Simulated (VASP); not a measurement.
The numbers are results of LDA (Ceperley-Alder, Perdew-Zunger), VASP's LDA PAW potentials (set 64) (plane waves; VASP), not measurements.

VASP input:

### KPOINTS
```
Automatic mesh
0
Gamma
10 10 7
0 0 0
```

### INCAR
```
LASPH = .True.   ! aspherical one-centre terms
NELM = 100   ! most electronic steps
LEPSILON = .False.
NSW = 1   ! most ionic steps
ENCUT = 300   ! plane-wave cut-off (eV)
LCHARG = .False.
ISIF = 2   ! forces and stress, cell fixed
SYSTEM = NaBi
ALGO = Normal   ! blocked Davidson
EDIFF = 1E-8   ! SCF stop (eV)
SIGMA = 0.1   ! width (eV)
ISMEAR = -1   ! Fermi-Dirac
IBRION = 8   ! DFPT with symmetry
LWAVE = .False.
LREAL = .False.   ! projection in real space or not
PREC = Accurate
LMAXMIX = 4   ! l cut-off of mixed one-centre charges
```

POSCAR:
```
NaBi
1
    3.4052000000     0.0000000000     0.0000000000
    0.0000000000     3.4052000000     0.0000000000
    0.0000000000     0.0000000000     4.8671400000
Na Bi
1 1
Direct
  0.5000000000   0.5000000000   0.5000000000
  0.0000000000   0.0000000000   0.0000000000
```

POTCAR, in this order: Na_pv Bi_d (LDA.64 set). Program: vasp_std.

Problem. What will the output report for the number of irreducible k-points (NKPTS), largest plane-wave count, number of space-group operations, FFT grid (NGX, NGY, NGZ)?

Solution. 
```yaml
number of irreducible k-points (NKPTS): 84
largest_plane_wave_count: 684
number_of_space_group_operations: 16
FFT grid (NGX, NGY, NGZ): 20 × 20 × 28
```

The structure comes from a computed database's NaBi entry (P4/mmm); how it stands against other phases isn't given here. The cell was not relaxed at this level. The run is one of a series of settings (EDIFF = 1E-8, GGA removed, IBRION = 8, LEPSILON = .FALSE., NSW = 1, POTCAR Na_pv Bi_d (LDA.64 set) against the base run), some of them coarse on purpose.
